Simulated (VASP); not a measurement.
Computed with PBE GGA + U (Dudarev), VASP's PBE PAW potentials (set 64) (plane waves; VASP).

VASP input:

INCAR:
```
ALGO=Normal
EDIFF=1E-6
EDIFFG=-0.02
ENCUT=520
GGA=PE
IBRION=2
ISIF=3
ISMEAR=0
ISPIN=2
LASPH=.TRUE.
LCHARG=.FALSE.
LDAU=.TRUE.
LDAUJ=0 0
LDAUL=2 -1
LDAUPRINT=1
LDAUTYPE=2
LDAUU=3.9 0
LMAXMIX=4
LORBIT=10
LREAL=.FALSE.
LWAVE=.FALSE.
MAGMOM=2*5.0 2*0.0
NELM=100
NSW=60
PREC=Accurate
SIGMA=0.05
SYSTEM=MnO
```

KPOINTS:
```
kpoints
0
Gamma
7 7 7
0 0 0
```

**POSCAR**
```
MnO
1.0
  4.5164681326   2.2582971584   2.2582971584
  2.2582971584   4.5164681326   2.2582971584
  2.2582971584   2.2582971584   4.5164681326
Mn O
2 2
direct
  0.0000000000   0.0000000000   0.0000000000
  0.5000000000   0.5000000000   0.5000000000
  0.2500000000   0.2500000000   0.2500000000
  0.7500000000   0.7500000000   0.7500000000
```

POTCAR, in this order: Mn_pv O (PBE.64 set). Program: vasp_std.

Output of the run:

### OSZICAR
```
       N       E                     dE             d eps       ncg     rms          rms(c)
DAV:   1     0.454718403871E+03    0.45472E+03   -0.21736E+04  4992   0.167E+03
DAV:   2     0.506803540086E+01   -0.44965E+03   -0.41991E+03  5124   0.476E+02
DAV:   3    -0.324227056248E+02   -0.37491E+02   -0.36843E+02  5412   0.144E+02
DAV:   4    -0.331660689646E+02   -0.74336E+00   -0.74072E+00  5356   0.213E+01
DAV:   5    -0.331741762456E+02   -0.81073E-02   -0.81057E-02  5288   0.243E+00    0.191E+01
DAV:   6    -0.301423683893E+02    0.30318E+01   -0.25275E+01  6004   0.446E+01    0.169E+01
DAV:   7    -0.309489754148E+02   -0.80661E+00   -0.23294E+00  5008   0.154E+01    0.107E+01
DAV:   8    -0.308698887829E+02    0.79087E-01   -0.48590E-01  5380   0.531E+00    0.693E+00
DAV:   9    -0.309735866464E+02   -0.10370E+00   -0.69536E-02  5160   0.277E+00    0.138E+00
DAV:  10    -0.309690844621E+02    0.45022E-02   -0.22310E-02  5640   0.132E+00    0.337E-01
DAV:  11    -0.309695145345E+02   -0.43007E-03   -0.34397E-03  5236   0.409E-01    0.112E-01
DAV:  12    -0.309696219858E+02   -0.10745E-03   -0.11221E-04  5420   0.107E-01    0.428E-02
DAV:  13    -0.309696255621E+02   -0.35764E-05   -0.26351E-05  5096   0.475E-02    0.341E-02
DAV:  14    -0.309696518632E+02   -0.26301E-04   -0.71240E-06  4808   0.290E-02    0.839E-03
DAV:  15    -0.309696523350E+02   -0.47184E-06   -0.79384E-07  2996   0.817E-03
   1 F= -.30969652E+02 E0= -.30969636E+02  d E =-.309697E+02  mag=    10.0000
```

**OUTCAR**
```
------------------------ aborting loop because EDIFF is reached ----------------------------------------
  FORCE on cell =-STRESS in cart. coord.  units (eV):
  Direction    XX          YY          ZZ          XY          YZ          ZX
  --------------------------------------------------------------------------------------
  Total        0.0242848      0.0242848      0.0242848     -0.0003816     -0.0003816     -0.0003816
  in kB        0.8446883      0.8446883      0.8446883     -0.0132744     -0.0132744     -0.0132744
  external PRESSURE =       0.8446883 kB  Pullay stress =       0.0000000 kB
  volume of cell :       46.06
      direct lattice vectors                 reciprocal lattice vectors
     4.516468133  2.258297158  2.258297158     0.332125652 -0.110710613 -0.110710613
     2.258297158  4.516468133  2.258297158    -0.110710613  0.332125652 -0.110710613
     2.258297158  2.258297158  4.516468133    -0.110710613 -0.110710613  0.332125652
 POSITION                                       TOTAL-FORCE (eV/Angst)
 -----------------------------------------------------------------------------------
      0.00000      0.00000      0.00000         0.000000     -0.000000      0.000000
      4.51653      4.51653      4.51653         0.000000      0.000000      0.000000
      2.25827      2.25827      2.25827        -0.000000      0.000000     -0.000000
      6.77480      6.77480      6.77480         0.000000     -0.000000      0.000000
 -----------------------------------------------------------------------------------
    total drift:                                0.000000     -0.000000     -0.000000
  FREE ENERGIE OF THE ION-ELECTRON SYSTEM (eV)
  ---------------------------------------------------
  free  energy   TOTEN  =       -30.9696523350 eV

  energy  without entropy=      -30.9696193083  energy(sigma->0) =      -30.96963582

 total charge

# of ion       s       p       d       tot
------------------------------------------
    1        0.200   6.168   4.937  11.305
    2        0.200   6.168   4.937  11.305
    3        1.555   3.432   0.000   4.987
    4        1.555   3.432   0.000   4.987
--------------------------------------------------
tot          3.509  19.200   9.875  32.584

 magnetization (x)

# of ion       s       p       d       tot
------------------------------------------
    1        0.033   0.025   4.571   4.630
    2        0.033   0.025   4.571   4.630
    3        0.022   0.122   0.000   0.144
    4        0.022   0.122   0.000   0.144
--------------------------------------------------
tot          0.110   0.295   9.142   9.547

 reached required accuracy - stopping structural energy minimisation
```
(Selected blocks of OUTCAR.)

OUTCAR:
```
 val. band max:        6.2300268782   @ k =   0.0000   0.0000   0.0000

 cond. band min:       6.3541121429   @ k =   0.0000   0.0000   0.0000


 Fermi energy:         6.3020999632

 spin component 1

 k-point     1 :       0.0000    0.0000    0.0000
  band No.  band energies     occupation
      1     -43.5119      1.00000
      2     -43.4676      1.00000
      3     -43.4676      1.00000
      4     -43.4609      1.00000
      5     -43.4608      1.00000
      6     -43.4608      1.00000
      7     -12.6326      1.00000
      8     -11.7087      1.00000
      9      -1.0787      1.00000
     10       0.3964      1.00000
     11       0.3964      1.00000
     12       2.1909      1.00000
     13       2.1911      1.00000
     14       2.1911      1.00000
     15       2.4974      1.00000
     16       2.4974      1.00000
     17       2.9204      1.00000
     18       2.9204      1.00000
     19       3.7354      1.00000
     20       3.7357      1.00000
     21       3.7357      1.00000
     22       3.7385      1.00000
     23       6.2300      0.97925
     24       6.2300      0.97925
     25       6.3541      0.07063
     26      10.4144      0.00000
     27      14.4233      0.00000
     28      18.5464      0.00000

 k-point     2 :       0.1429    0.0000    0.0000
  band No.  band energies     occupation
      1     -43.5083      1.00000
      2     -43.4744      1.00000
      3     -43.4691      1.00000
      4     -43.4685      1.00000
      5     -43.4630      1.00000
      6     -43.4624      1.00000
      7     -12.4889      1.00000
      8     -11.7122      1.00000
      9      -0.7758      1.00000
     10       0.4895      1.00000
     11       0.4998      1.00000
     12       1.4419      1.00000
     13       1.9056      1.00000
     14       1.9824      1.00000
     15       2.2243      1.00000
     16       2.4809      1.00000
     17       2.8591      1.00000
     18       2.9021      1.00000
...
```

The moments were started parallel and stayed so: this is ferromagnetic MnO, not its antiferromagnetic (AFM-II) ground state, and the energy, volume and small gap belong to the ferromagnetic order. Other spin orders were not tried in this run.

The compound is MnO in the rock salt structure, in the doubled cell that could hold AFM-II order. It was relaxed first, which changed the volume by +5 %. The start is the result of an earlier pass.
